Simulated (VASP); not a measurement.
Set up this calculation in VASP 6.6.1, as the native input.

```
Task                   : relaxation of cell and atoms
Functional             : PBE
Potentials or basis    : VASP PAW PBE potentials, release 64 (Na_pv, Bi_d, Au)
Cutoff                 : 600 eV
k mesh                 : 8 × 8 × 8
Occupations            : gaussian, width 0.1 eV
Spin                   : no spin polarisation
Dipole correction      : no
Further INCAR settings : ALGO = Fast; EDIFF = 1e-07; IBRION = 2; EDIFFG = -0.01; NSW = 100; ISIF = 3
```

The structure of Na3BiAu lies in POSCAR:

```
Na3BiAu
1.0
    5.4888974879      0.0000000000      0.0000000000
    0.0000000000      5.4888974879      0.0000000000
    0.0000000000      0.0000000000      5.4888974879
Na Bi Au
3 1 1
Direct
    0.5000000000      0.5000000000      0.0000000000
    0.0000000000      0.5000000000      0.5000000000
    0.5000000000      0.0000000000      0.5000000000
    0.0000000000      0.0000000000      0.0000000000
    0.5000000000      0.5000000000      0.5000000000
```

The cell was built by a generator and needn't be a form met in nature.

The cell isn't the ideal one: species swapped into the Tm3InN type (Pm-3m, No. 221).

The input as run:

INCAR

```
  PREC = Accurate
  ENCUT = 600
  EDIFF = 1E-7
  ISMEAR = 0
  SIGMA = 0.1
  LREAL = F
  LASPH = T
  NELM = 80
  ALGO = Fast
  ISIF = 3
  LWAVE = F
  LCHARG = F
  GGA = PE
  IBRION = 2
  NSW = 100
  EDIFFG = -0.01
```

KPOINTS

```
Automatic mesh
0
Gamma
  8 8 8
```

Potentials or basis: VASP PAW PBE potentials, release 64 (Na_pv, Bi_d, Au).

Launch:

```sh
$ cat potpaw_PBE.64/Na_pv/POTCAR potpaw_PBE.64/Bi_d/POTCAR potpaw_PBE.64/Au/POTCAR > POTCAR
$ mpirun -np 1 vasp_std > vasp.out
```

It gave:

| Property | Result |
| --- | --- |
| Pressure after relaxing | 0.0 GPa |
| Band gap on the k mesh | none (metal or under the smearing width) |

Caveat: the relaxation stopped at its first step, so nothing moved; spin-orbit coupling is left out, which moves the levels of the heavy elements.

It took 110 s on 1 thread of Intel(R) Xeon(R) 6975P-C (Granite Rapids) (shared host), peak memory 0.46 GiB.
